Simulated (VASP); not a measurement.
Calculation: revPBE GGA, VASP's PBE PAW potentials (set 64) (plane waves; VASP).

VASP ran on this input.

File POSCAR:
```
Li atom
1
   12.0000000000     0.0000000000     0.0000000000
    0.0000000000    12.5000000000     0.0000000000
    0.0000000000     0.0000000000    13.0000000000
Li
1
Direct
  0.0000000000   0.0000000000   0.0000000000
```

INCAR:
```
SYSTEM = Li atom
PREC = Normal
ENCUT = 520
EDIFF = 1E-6
NELM = 200
ALGO = All
LREAL = .FALSE.
LASPH = .TRUE.
ISMEAR = 0
SIGMA = 0.01
GGA = RE
ISPIN = 2
MAGMOM = 1
LORBIT = 10
LWAVE = .FALSE.
LCHARG = .FALSE.
ISYM = 0
NUPDOWN = 1
```

**KPOINTS**
```
Regular mesh
0
Gamma
  1 1 1
```

POTCAR, in this order: Li_sv (PBE.64 set). Program: vasp_gam. Read from the step before: WAVECAR.

Output of the run:

### OUTCAR
```
 ion  position               nearest neighbor table
   1  0.000  0.000  0.000-
 Subroutine IBZKPT returns following result:
 Found      1 irreducible k-points:

 Following reciprocal coordinates:
            Coordinates               Weight
  0.000000  0.000000  0.000000      1.000000
   k-points           NKPTS =      1   k-points in BZ     NKDIM =      1   number of bands    NBANDS=      6
   number of dos      NEDOS =    301   number of ions     NIONS =      1
   total plane-waves  NPLWV = 392000
   dimension x,y,z NGX =    70 NGY =   70 NGZ =   80
   dimension x,y,z NGXF=   140 NGYF=  140 NGZF=  160
   ions per type =               1
   PREC   = normal    normal or accurate (medium, high low for compatibility)
   ISTART =      1    job   : 0-new  1-cont  2-samecut
   ICHARG =      0    charge: 1-file 2-atom 10-const
   ISPIN  =      2    spin polarized calculation?
   LNONCOLLINEAR =      F non collinear calculations
   LSORBIT =      F    spin-orbit coupling
   INIWAV =      1    electr: 0-lowe 1-rand  2-diag
   ENCUT  =  520.0 eV  38.22 Ry    6.18 a.u.  22.31 23.24 24.17*2*pi/ulx,y,z
   NELM   =    200;   NELMIN=  2; NELMDL=  0     # of ELM steps
   EDIFF  = 0.1E-05   stopping-criterion for ELM
   LREAL  =      F    real-space projection
...
```

OSZICAR:
```
       N       E                     dE             d eps       ncg     rms           ort
SDA:   1    -0.304368582019E+00   -0.30437E+00    0.00000E+00     6   0.406E-02   0.000E+00
CGA:   2    -0.305255111780E+00   -0.88653E-03   -0.88684E-03     6   0.361E-02  -0.170E-04
CGA:   3    -0.305767758209E+00   -0.51265E-03   -0.51238E-03     6   0.109E-02  -0.440E-05
CGA:   4    -0.305943146065E+00   -0.17539E-03   -0.17541E-03     6   0.466E-03   0.895E-06
CGA:   5    -0.306037499886E+00   -0.94354E-04   -0.94369E-04     6   0.246E-03  -0.149E-05
CGA:   6    -0.306088061175E+00   -0.50561E-04   -0.50588E-04     6   0.116E-03  -0.199E-05
CGA:   7    -0.306113322981E+00   -0.25262E-04   -0.25303E-04     6   0.549E-04  -0.157E-05
CGA:   8    -0.306125201210E+00   -0.11878E-04   -0.11912E-04     6   0.194E-04  -0.149E-05
CGA:   9    -0.306130248745E+00   -0.50475E-05   -0.51240E-05     6   0.100E-04  -0.107E-05
CGA:  10    -0.306132857280E+00   -0.26085E-05   -0.27134E-05     6   0.477E-05  -0.131E-05
CGA:  11    -0.306134059753E+00   -0.12025E-05   -0.13179E-05     6   0.229E-05  -0.112E-05
CGA:  12    -0.306134555356E+00   -0.49560E-06   -0.54239E-06     6   0.105E-05  -0.555E-06
   1 F= -.30613456E+00 E0= -.30613456E+00  d E =-.138883E-56  mag=     1.0000
```

**OUTCAR**
```
------------------------ aborting loop because EDIFF is reached ----------------------------------------
  FORCE on cell =-STRESS in cart. coord.  units (eV):
  Direction    XX          YY          ZZ          XY          YZ          ZX
  --------------------------------------------------------------------------------------
  Total       -0.0269624     -0.0145192     -0.0231281      0.0000015      0.0000000     -0.0000004
  in kB       -0.0221531     -0.0119294     -0.0190027      0.0000012      0.0000000     -0.0000004
  external PRESSURE =      -0.0176951 kB  Pullay stress =       0.0000000 kB
  volume of cell :     1950.00
      direct lattice vectors                 reciprocal lattice vectors
    12.000000000  0.000000000  0.000000000     0.083333333  0.000000000  0.000000000
     0.000000000 12.500000000  0.000000000     0.000000000  0.080000000  0.000000000
     0.000000000  0.000000000 13.000000000     0.000000000  0.000000000  0.076923077
 POSITION                                       TOTAL-FORCE (eV/Angst)
 -----------------------------------------------------------------------------------
      0.00000      0.00000      0.00000         0.000004     -0.000006      0.000001
 -----------------------------------------------------------------------------------
    total drift:                                0.000004     -0.000006      0.000001
  FREE ENERGIE OF THE ION-ELECTRON SYSTEM (eV)
  ---------------------------------------------------
  free  energy   TOTEN  =        -0.3061345554 eV

  energy  without entropy=       -0.3061345554  energy(sigma->0) =       -0.30613456

 total charge

# of ion       s       p       d       tot
------------------------------------------
    1        2.035   0.000   0.000   2.035

 magnetization (x)

# of ion       s       p       d       tot
------------------------------------------
    1        0.055  -0.000   0.000   0.055
```
(Selected blocks of OUTCAR.)

The atom is in its ground state, 1s² 2s¹ with one unpaired electron.

The cell is a free atom in a box.
